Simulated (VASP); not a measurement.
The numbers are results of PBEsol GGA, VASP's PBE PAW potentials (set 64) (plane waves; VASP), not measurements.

VASP input:

POSCAR:
```
Ca
1
    0.0000000000     2.0833211888     2.0833211888
    2.0833211888    -0.0000000000     2.0833211888
    2.0833211888     2.0833211888     0.0000000000
Ca
1
Direct
  0.0000000000   0.0000000000   0.0000000000
```

### INCAR
```
SYSTEM=Ca
PREC=Accurate; ENCUT=500; LREAL=.FALSE.
LASPH=.TRUE.
EDIFF=1E-6; NELM=100; ALGO=Normal
ISMEAR=1; SIGMA=0.1
GGA=PS
IBRION=2; NSW=40; ISIF=3
EDIFFG=-0.02; PSTRESS=450
LWAVE=.FALSE.; LCHARG=.FALSE.
```

### KPOINTS
```
Automatic mesh
0
Gamma
15 15 15
0 0 0
```

POTCAR, in this order: Ca_sv (PBE.64 set). Program: vasp_std.

Question: Predict the energy per atom (σ→0), volume per atom, band gap (on the k-mesh).

Answer: 
The energy per atom (σ→0) is -0.166 eV/atom. The band gap (on the k-mesh) is none (metal, semimetal or under 0.01 eV) and the volume per atom is 17.94 Å³/atom.

**OSZICAR**
```
...
DAV:   1    -0.168599755699E+00   -0.29232E-01   -0.70226E-02  2497   0.320E+00    0.350E-01
DAV:   2    -0.166298336970E+00    0.23014E-02   -0.59132E-03  2270   0.901E-01    0.133E-01
DAV:   3    -0.165975150943E+00    0.32319E-03   -0.24810E-03  2868   0.443E-01    0.403E-02
DAV:   4    -0.166013648923E+00   -0.38498E-04   -0.80228E-05  2313   0.980E-02    0.276E-02
DAV:   5    -0.166081617384E+00   -0.67968E-04   -0.15493E-04  3155   0.580E-02    0.125E-02
DAV:   6    -0.166080597171E+00    0.10202E-05   -0.37640E-06  2663   0.167E-02    0.270E-03
DAV:   7    -0.166080090927E+00    0.50624E-06   -0.11751E-06  1719   0.525E-03
   3 F= 0.48722789E+01 E0= 0.48721747E+01  d E =-.359435E-03
```

The crystal is Ca in the fcc structure. This run relaxes it under an external pressure of 45 GPa, where fcc is hypothetical: real calcium turns to bcc and then to simple cubic at lower pressures. F and E0 in the log's last line include the pressure–volume term, which the energy per atom leaves out. Symmetry was kept, so distortions that lower it aren't found.
